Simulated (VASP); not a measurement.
Input:

```xyz
5
Lattice="5.8374 0.0000 0.0000 0.0000 5.8374 0.0000 0.0000 0.0000 5.8374" Properties=species:S:1:pos:R:3 pbc="T T T"
Cs     0.0000     0.0000     0.0000
Sn     2.9187     2.9187     2.9187
Br     0.0000     2.9187     2.9187
Br     2.9187     2.9187     0.0000
Br     2.9187     0.0000     2.9187
```

Method: r2SCAN meta-GGA, VASP's PBE PAW potentials (set 64) (plane waves; VASP). Settings: 400 eV cut-off, 5×5×5 Γ-centred mesh, tetrahedra with Blöchl corrections, potentials Cs_sv Sn_d Br.

Unless said otherwise, spin-orbit coupling is left out, though it shifts the bands of the heavy elements here.

**Question.** Give the energies of bands 13 to 25 at the high-symmetry points, in eV from the valence-band maximum.

**Answer.** 
```csv
band,Γ,X,M,R
13,-6.35,-7.60,-8.44,-9.13
14,-5.58,-5.49,-5.33,-4.10
15,-5.58,-5.49,-4.30,-4.10
16,-5.58,-3.97,-3.65,-4.10
17,-3.33,-3.50,-3.62,-3.64
18,-3.33,-3.50,-3.62,-3.64
19,-3.33,-3.46,-3.58,-2.82
20,-3.20,-3.32,-3.58,-2.82
21,-3.20,-3.32,-2.84,-2.82
22,-3.20,-2.16,-1.05,0.00
23,2.57,1.65,1.19,0.68
24,3.49,3.99,1.19,0.68
25,3.49,4.56,4.18,0.68
```

The gap is direct, 0.68 eV, from the valence maximum at R to the conduction minimum at R.

The structure was generated: CsSnBr3 was put into the cubic-perovskite type (Pm-3m), which need not be its known phase. It was relaxed first, which changed the volume by +16 %.
